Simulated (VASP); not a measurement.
```xyz
2
Lattice="0.0000 3.1503 3.1503 3.1503 0.0000 3.1503 3.1503 3.1503 0.0000" Properties=species:S:1:pos:R:3 pbc="T T T"
Sr     0.0000     0.0000     0.0000
Se     3.1503     3.1503     3.1503
```

These are PBE GGA, VASP's PBE PAW potentials (set 64) (plane waves; VASP) values and carry that method's errors. Run with 480 eV cut-off, 8×8×8 Γ-centred mesh, Gaussian smearing of 0.050 eV, potentials Sr_sv Se.

Each relaxation starts from this cell; other phases were not tried.

**Question.** The cell is relaxed at 1 GPa. What happens?

**Answer.** The volume per atom goes from 31.27 to 30.57 Å³ (-2.2 %), and the cell becomes a = 6.2537 Å, b = 6.2537 Å, c = 6.2537 Å, α = 90.00°, β = 90.00°, γ = 90.00°, space group Fm-3m. The gap on the mesh goes from 2.23 to 2.19 eV.

**Question.** The cell is relaxed at 30 GPa. What happens?

**Answer.** The volume per atom goes from 31.27 to 22.11 Å³ (-29.3 %), and the cell becomes a = b = c = 5.614 Å, α = β = γ = 90.00°, space group Fm-3m. The gap on the mesh goes from 2.23 to 1.13 eV.

Failed runs are left out, and for metals the shear rows, which the mesh's noise covers.

The compound is SrSe in the rock salt structure.
